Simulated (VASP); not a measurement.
# Zn2Re with optPBE-vdW: from relaxation to properties, part 3 of 4

Aim: relax Zn2Re, then compute properties on the relaxed cell. The cell is invented: other elements were put on sites of a known structure type. It may not be a known or stable phase. Left out of this account: 1 further run (elastic: elastic constants of a metal on too coarse a mesh).

VASP 6.6.1; optPBE-vdW; plane waves and PAW (Zn, Re); invented cell.

Still holding for the runs below: This run has no spin polarisation. Its electron count is odd, so without a moment it is a metal by construction.

So far. Step 3 (Second relaxation): It ends with forces that vanish by symmetry and a pressure of -0.05 GPa. Step 4 (Single point with fields (optPBE-vdW)): In this run the pressure is -0.10 GPa, small enough to go on. The relaxed cell has a = 5.987 Å (conventional setting).

## 5. Band structure (optPBE-vdW)

Levels along the symmetry lines show where the bands peak and cross; KPOINTS_OPT computes them in the converged potential.

INCAR reads:

```
SYSTEM = Zn2Re
PREC = Accurate
ENCUT = 400
EDIFF = 1E-06
NELM = 100
ISMEAR = 1
SIGMA = 0.2
LREAL = .FALSE.
ALGO = Normal
GGA = OR
AGGAC = 0
LUSE_VDW = .TRUE.
LASPH = .TRUE.
NBANDS = 28
LORBIT = 11
LWAVE = .FALSE.
LCHARG = .FALSE.
```

POSCAR reads:

```
Zn2Re
1.0
    0.0000000000      2.9933728797      2.9933728797
    2.9933728797      0.0000000000      2.9933728797
    2.9933728797      2.9933728797      0.0000000000
Zn Re
2 1
Direct
    0.2500000000      0.2500000000      0.2500000000
    0.7500000000      0.7500000000      0.7500000000
    0.0000000000      0.0000000000      0.0000000000
```

KPOINTS reads:

```
Automatic mesh
0
Gamma
7 7 7
0 0 0
```

KPOINTS_OPT reads:

```
Line mode
16
Line-mode
Reciprocal
  0.00000000   0.00000000   0.00000000 GAMMA
  0.50000000   0.00000000   0.50000000 X

  0.50000000   0.00000000   0.50000000 X
  0.50000000   0.25000000   0.75000000 W

  0.50000000   0.25000000   0.75000000 W
  0.37500000   0.37500000   0.75000000 K

  0.37500000   0.37500000   0.75000000 K
  0.00000000   0.00000000   0.00000000 GAMMA

  0.00000000   0.00000000   0.00000000 GAMMA
  0.50000000   0.50000000   0.50000000 L

  0.50000000   0.50000000   0.50000000 L
  0.62500000   0.25000000   0.62500000 U

  0.62500000   0.25000000   0.62500000 U
  0.50000000   0.25000000   0.75000000 W

  0.50000000   0.25000000   0.75000000 W
  0.50000000   0.50000000   0.50000000 L

  0.50000000   0.50000000   0.50000000 L
  0.37500000   0.37500000   0.75000000 K

  0.62500000   0.25000000   0.62500000 U
  0.50000000   0.00000000   0.50000000 X
```

The projector-augmented-wave data sets are Zn and Re (PBE family, release 64).

Started as:

```
$ mpirun -np 1 vasp_std
```

The log of the run:

```text
[... set-up lines as in an earlier step ...]
 entering main loop
       N       E                     dE             d eps       ncg     rms          rms(c)
DAV:   1     0.160182540124E+03    0.16018E+03   -0.12254E+04  1700   0.129E+03
DAV:   2     0.755448952300E+01   -0.15263E+03   -0.13953E+03  1740   0.363E+02
DAV:   3    -0.249301864047E+01   -0.10048E+02   -0.98686E+01  1704   0.825E+01
DAV:   4    -0.257702435948E+01   -0.84006E-01   -0.83943E-01  1528   0.657E+00
DAV:   5    -0.257909137376E+01   -0.20670E-02   -0.20668E-02  1616   0.903E-01    0.177E+01
DAV:   6    -0.213448035127E+01    0.44461E+00   -0.86225E-01  1888   0.189E+01    0.640E+00
DAV:   7    -0.210589046832E+01    0.28590E-01   -0.47795E-02  1896   0.277E+00    0.373E+00
DAV:   8    -0.209708469497E+01    0.88058E-02   -0.18709E-02  2056   0.269E+00    0.240E-01
DAV:   9    -0.209585426559E+01    0.12304E-02   -0.24784E-03  1984   0.119E+00    0.850E-02
DAV:  10    -0.209598093906E+01   -0.12667E-03   -0.43762E-04  1624   0.229E-01    0.557E-02
DAV:  11    -0.209599006076E+01   -0.91217E-05   -0.11423E-04  1424   0.142E-01    0.639E-03
DAV:  12    -0.209598992978E+01    0.13098E-06   -0.92113E-06  1464   0.390E-02
   1 F= -.20959899E+01 E0= -.20909192E+01  d E =-.152123E-01
 Start KPOINTS_OPT (optional k-point list driver)
k-point batch [1-20\160]
       N       E                     dE             ncg
DAV:   1     0.159798715551E+04   -0.90412E+04     1692
DAV:   2    -0.147762532899E+04   -0.30756E+04     1740
DAV:   3    -0.168531224957E+04   -0.20769E+03     1736
DAV:   4    -0.168713991243E+04   -0.18277E+01     1528
DAV:   5    -0.168719144871E+04   -0.51536E-01     1604
DAV:   6    -0.168719239662E+04   -0.94791E-03     1592
DAV:   7    -0.168719240664E+04   -0.10014E-04     1464
DAV:   8    -0.168719240690E+04   -0.26157E-06      944
[...]
k-point batch [141-160\160]
       N       E                     dE             ncg
DAV:   1     0.150472004052E+04   -0.16776E+05     1680
DAV:   2    -0.144710768179E+04   -0.29518E+04     1728
DAV:   3    -0.164475074776E+04   -0.19764E+03     1728
DAV:   4    -0.164641029506E+04   -0.16595E+01     1576
DAV:   5    -0.164645852712E+04   -0.48232E-01     1608
DAV:   6    -0.164645998719E+04   -0.14601E-02     1756
DAV:   7    -0.164645999550E+04   -0.83102E-05     1400
DAV:   8    -0.164645999568E+04   -0.17818E-06     1040
```

Elapsed: 62 s, on 1 MPI rank of Intel Xeon 6975P-C (Granite Rapids), shared host; peak memory 0.34 GiB.

OUTCAR, selected parts (step 5):

```text
   k-points           NKPTS =     20   k-points in BZ     NKDIM =     20   number of bands    NBANDS=     28

   NELECT =      31.0000    total number of electrons

 E-fermi :   2.5251

 k-point     1 :       0.0000    0.0000    0.0000
  band No.  band energies     occupation
    ...
     12       0.4066      2.00000
     13       0.4066      2.00000
     14       0.4066      2.00000
     15       2.5456      0.82769
     16       2.5456      0.82768
     17       6.3550     -0.00000
     18      10.4783      0.00000
     19      10.4783      0.00000
     20      10.4783      0.00000
     21      10.9911      0.00000
    ...

Total vdW correction in eV:      6.1448845

  Total       -0.0275579     -0.0275579     -0.0275579      0.0000000      0.0000000     -0.0000000
  in kB       -0.8230833     -0.8230833     -0.8230833      0.0000000      0.0000000     -0.0000000
  external PRESSURE =      -0.8230833 kB  Pullay stress =       0.0000000 kB

 POSITION                                       TOTAL-FORCE (eV/Angst)
 -----------------------------------------------------------------------------------
      1.49669      1.49669      1.49669        -0.000000     -0.000000     -0.000000
      4.49006      4.49006      4.49006         0.000000      0.000000      0.000000
      0.00000      0.00000      0.00000         0.000000     -0.000000      0.000000
 -----------------------------------------------------------------------------------
    total drift:                                0.000000      0.000000      0.000000

  FREE ENERGIE OF THE ION-ELECTRON SYSTEM (eV)
  ---------------------------------------------------
  free  energy   TOTEN  =        -2.0959899298 eV

  energy  without entropy=       -2.0807776267  energy(sigma->0) =       -2.09091916

Total vdW correction in eV:      6.1448913

[... 8 parts as in an earlier step ...]

[... 8 further parts left out ...]
```

Spin-orbit coupling is off here; with elements this heavy it splits and shifts levels by tenths of an eV or more.

This step gave:

| Quantity | Value |
| --- | --- |
| SCF cycles | 12 |
| bands | 28 |
| pressure | -0.08231 GPa |

The electronic bands at the labelled points (eV, zero at the Fermi level; # counts the bands kept):

```tsv
point	#12	#13	#14	#15	#16	#17	#18	#19
Γ	-2.12	-2.12	-2.12	0.02	0.02	3.83	7.95	7.95
0.53 of the way	-2.94	-1.54	-1.54	-0.96	0.03	3.00	3.52	3.52
X	-3.56	-3.34	-0.04	-0.04	0.05	0.46	0.65	0.65
0.47 of the way	-3.58	-3.43	-1.05	-0.03	0.09	0.20	0.62	1.75
W	-3.56	-2.77	-2.43	-0.01	0.20	0.41	0.41	2.27
0.47 of the way	-3.58	-2.97	-1.79	-0.16	-0.13	0.46	0.86	2.26
K	-3.59	-3.08	-1.10	-0.62	-0.27	0.53	1.30	2.16
0.47 of the way	-3.23	-1.98	-1.26	-0.55	0.12	1.73	3.06	5.46
Γ	-2.12	-2.12	-2.12	0.02	0.02	3.83	7.95	7.95
0.53 of the way	-3.19	-1.68	-1.68	-0.14	-0.14	2.36	5.45	5.54
L	-4.21	-1.51	-1.51	-0.06	0.16	0.16	4.04	4.04
0.47 of the way	-4.01	-1.87	-1.27	-0.52	0.00	0.29	2.67	3.46
U	-3.59	-3.08	-1.10	-0.62	-0.27	0.53	1.30	2.16
0.53 of the way	-3.58	-2.97	-1.79	-0.16	-0.13	0.46	0.86	2.26
W	-3.56	-2.77	-2.43	-0.01	0.20	0.41	0.41	2.27
0.53 of the way	-3.95	-1.93	-1.29	-0.65	0.10	0.22	2.37	3.26
L	-4.21	-1.51	-1.51	-0.06	0.16	0.16	4.04	4.04
0.47 of the way	-4.01	-1.87	-1.27	-0.52	0.00	0.29	2.67	3.46
K	-3.59	-3.08	-1.10	-0.62	-0.27	0.53	1.30	2.16
jump to U	-3.59	-3.08	-1.10	-0.62	-0.27	0.53	1.30	2.16
0.47 of the way	-3.57	-3.39	-0.49	-0.32	-0.10	0.13	1.23	1.27
X	-3.56	-3.34	-0.04	-0.04	0.05	0.46	0.65	0.65
```

Of the projections kept (Zn, Re), the largest for each band there; the rest of the weight can lie on other orbitals:

```tsv
point	#12	#13	#14	#15	#16	#17	#18	#19
Γ	Re 0.75	Re 0.75	Re 0.76	Re 0.91	Re 0.91	Zn 1.00	Re 0.62	Re 0.62
X	Zn 0.84	Zn 0.50	Re 0.88	Re 0.88	Re 1.00	Re 0.83	Zn 0.66	Zn 0.66
W	Zn 0.66	Re 0.59	Re 0.65	Re 0.88	Re 0.94	Re 0.74	Re 0.74	Re 0.82
K	Zn 0.74	Re 0.56	Re 0.68	Re 0.87	Re 0.85	Re 0.84	Re 0.84	Re 0.59
Γ	Re 0.75	Re 0.75	Re 0.76	Re 0.91	Re 0.91	Zn 1.00	Re 0.62	Re 0.62
L	Zn 0.78	Re 0.78	Re 0.78	Re 0.81	Re 0.93	Re 0.93	Zn 0.65	Zn 0.65
```

There is no gap at this level.

## 6. Total and projected DOS (optPBE-vdW)

A density of states needs more k-points than a total energy; ISMEAR = -5 takes tetrahedra, and LORBIT projects the states on the PAW spheres. The mesh is finer than in the run before.

Changes to INCAR since step 5:

```diff
@@ -5,3 +5,3 @@
 NELM = 100
-ISMEAR = 1
+ISMEAR = -5
 SIGMA = 0.2
@@ -17 +17,2 @@
 LCHARG = .FALSE.
+NEDOS = 2001
```

POSCAR is that of step 5.

KPOINTS reads:

```
Automatic mesh
0
Gamma
10 10 10
0 0 0
```

Started as:

```
$ mpirun -np 1 vasp_std
```

The log of the run:

```text
[... set-up lines as in an earlier step ...]
 entering main loop
       N       E                     dE             d eps       ncg     rms          rms(c)
DAV:   1     0.160701818380E+03    0.16070E+03   -0.12205E+04  4020   0.131E+03
DAV:   2     0.783189556617E+01   -0.15287E+03   -0.13995E+03  4092   0.371E+02
DAV:   3    -0.243608200539E+01   -0.10268E+02   -0.10062E+02  3992   0.833E+01
DAV:   4    -0.252918568154E+01   -0.93104E-01   -0.92983E-01  3472   0.705E+00
DAV:   5    -0.253190447170E+01   -0.27188E-02   -0.27172E-02  3752   0.106E+00    0.177E+01
DAV:   6    -0.209672920422E+01    0.43518E+00   -0.86707E-01  4496   0.187E+01    0.640E+00
DAV:   7    -0.206719343605E+01    0.29536E-01   -0.44261E-02  4664   0.310E+00    0.384E+00
DAV:   8    -0.205861411295E+01    0.85793E-02   -0.24608E-02  4888   0.327E+00    0.254E-01
DAV:   9    -0.205630405929E+01    0.23101E-02   -0.35220E-03  4792   0.146E+00    0.842E-02
DAV:  10    -0.205645641840E+01   -0.15236E-03   -0.59481E-04  4116   0.238E-01    0.461E-02
DAV:  11    -0.205646272137E+01   -0.63030E-05   -0.85086E-05  3480   0.129E-01    0.902E-03
DAV:  12    -0.205646516460E+01   -0.24432E-05   -0.57897E-06  3252   0.251E-02    0.577E-03
DAV:  13    -0.205646652584E+01   -0.13612E-05   -0.48804E-07  2396   0.816E-03    0.275E-03
DAV:  14    -0.205646646543E+01    0.60409E-07   -0.87299E-08  1740   0.595E-03
   1 F= -.20564665E+01 E0= -.20564665E+01  d E =0.000000E+00
 -----------------------------------------------------------------------------
|                                                                             |
|           W    W    AA    RRRRR   N    N  II  N    N   GGGG   !!!           |
|           W    W   A  A   R    R  NN   N  II  NN   N  G    G  !!!           |
|           W    W  A    A  R    R  N N  N  II  N N  N  G       !!!           |
|           W WW W  AAAAAA  RRRRR   N  N N  II  N  N N  G  GGG   !            |
|           WW  WW  A    A  R   R   N   NN  II  N   NN  G    G                |
|           W    W  A    A  R    R  N    N  II  N    N   GGGG   !!!           |
|                                                                             |
|     Tetrahedron method does not include variations of the Fermi             |
|     occupations, so forces and stress will be inaccurate. We suggest        |
|     using a different smearing scheme ISMEAR = 1 or 2 for metals in         |
|     relaxations.                                                            |
|                                                                             |
 -----------------------------------------------------------------------------
```

Run time: 42 s. Hardware: 1 MPI rank; peak memory 0.35 GiB.

From OUTCAR (step 6):

```text
   k-points           NKPTS =     47   k-points in BZ     NKDIM =     47   number of bands    NBANDS=     28

   NELECT =      31.0000    total number of electrons

 E-fermi :   2.5781

 k-point     1 :       0.0000    0.0000    0.0000
  band No.  band energies     occupation
    ...
     12       0.4125      2.00000
     13       0.4125      2.00000
     14       0.4125      2.00000
     15       2.5559      2.00000
     16       2.5559      2.00000
     17       6.3502      0.00000
     18      10.4800      0.00000
     19      10.4800      0.00000
     20      10.4800      0.00000
     21      10.9902      0.00000
    ...

Total vdW correction in eV:      6.1457601

  Total       -0.0003806     -0.0003806     -0.0003806      0.0000000      0.0000000     -0.0000000
  in kB       -0.0113682     -0.0113682     -0.0113682      0.0000000      0.0000000     -0.0000000
  external PRESSURE =      -0.0113682 kB  Pullay stress =       0.0000000 kB

 POSITION                                       TOTAL-FORCE (eV/Angst)
 -----------------------------------------------------------------------------------
      1.49669      1.49669      1.49669         0.000000      0.000000     -0.000000
      4.49006      4.49006      4.49006        -0.000000     -0.000000      0.000000
      0.00000      0.00000      0.00000         0.000000      0.000000     -0.000000
 -----------------------------------------------------------------------------------
    total drift:                                0.000000      0.000000      0.000000

  FREE ENERGIE OF THE ION-ELECTRON SYSTEM (eV)
  ---------------------------------------------------
  free  energy   TOTEN  =        -2.0564664654 eV

  energy  without entropy=       -2.0564664654  energy(sigma->0) =       -2.05646647

Total vdW correction in eV:      6.1457568

[... 6 parts as in an earlier step ...]

[... 10 further parts left out ...]
```

The DOS at the Fermi level is high for the number of transition-metal atoms. It is one value on this mesh and may be a narrow spike; if it stands, a magnetic instability is possible, which a run without spin can't show. With tetrahedra the forces and stress of a metal are not exact derivatives of the energy.

This step gave:

| Property | Result |
| --- | --- |
| SCF cycles | 14 |
| irreducible k-points | 47 |
| free energy (TOTEN) | -2.056 eV |
| Fermi energy | 2.578 eV |
| pressure | -0.001137 GPa |
| DOS at the Fermi level | 12.16 states/eV/cell |

The density of states has structure finer than the step of the table below, so its rows give means over 0.5 eV, whole bins alone (the curve runs from -10.5 to 7.99 eV). Peaks (eV: height): total -7.08: 41.9, -6.90: 49.3, -6.71: 40.4, -6.60: 33.6, 0.02: 17.8; Re d -1.94: 2.26, 0.02: 14.0, 0.17: 2.35; Zn d -7.08: 37.9, -6.90: 45.1, -6.71: 38.6, -6.60: 32.4.

States under -10.5 eV and over 8.0 eV are left out. The density of states by energy, zero at the Fermi level; means over each step; values in states/eV/cell:

```tsv
energy (eV)	total	Re d	Zn d
-9.0	0	0	0
-8.5	0.0345	0	2.8e-4
-8.0	0.247	2.1e-4	0.0158
-7.5	1.06	0.00633	0.546
-7.0	26.8	0.528	24.4
-6.5	14.9	0.0665	14.2
-6.0	0.791	0.0333	0.255
-5.5	0.741	0.0475	0.136
-5.0	0.627	0.0492	0.0888
-4.5	0.528	0.0547	0.0610
-4.0	1.14	0.142	0.0782
-3.5	2.45	0.648	0.219
-3.0	0.923	0.339	0.0541
-2.5	0.938	0.348	0.0495
-2.0	2.78	1.42	0.131
-1.5	2.86	1.58	0.158
-1.0	1.72	0.911	0.0933
-0.5	3.30	2.08	0.210
0.0	4.87	3.69	0.278
0.5	1.80	1.08	0.101
1.0	0.975	0.385	0.0502
1.5	1.05	0.412	0.0519
2.0	1.13	0.398	0.0518
2.5	1.33	0.427	0.0570
3.0	1.21	0.321	0.0575
3.5	1.13	0.242	0.0597
4.0	1.03	0.181	0.0548
4.5	0.593	0.103	0.0338
5.0	0.408	0.0591	0.0236
5.5	0.513	0.0584	0.0246
6.0	1.40	0.199	0.0536
6.5	1.62	0.414	0.0641
7.0	0.815	0.182	0.0433
7.5	1.30	0.171	0.0886
```

The finer mesh and the other smearing move the Fermi level by +0.05 eV from the 7×7×7 run, one measure of the sampling error in the zero of the bands above. Of the states within 0.3 eV of the Fermi level, the largest shares in the PAW spheres are Re d 75 % and Zn d 6 %. The rest lies in smaller channels or between the spheres.

(Continued in part 4 of 4.)

[Lines on the potential files, build, host, timing and source positions are cut from VASP's logs without a mark.]

[Logs are printed without paths, hosts, clocks, repeated set-up lines and the standing remarks that a program may print on its own settings, such as how far it seeks lower states.]

[Hosts, paths, dates, database ids (printed as entryN), source tags and the programs' standing remarks are cut or masked in the printed files.]

[A measured line is paired with the nearest computed mode of its activity, which favours agreement.]

[In band tables of VASP the shares of atoms and orbitals are scaled to a sum of 1 inside the atoms' spheres.]
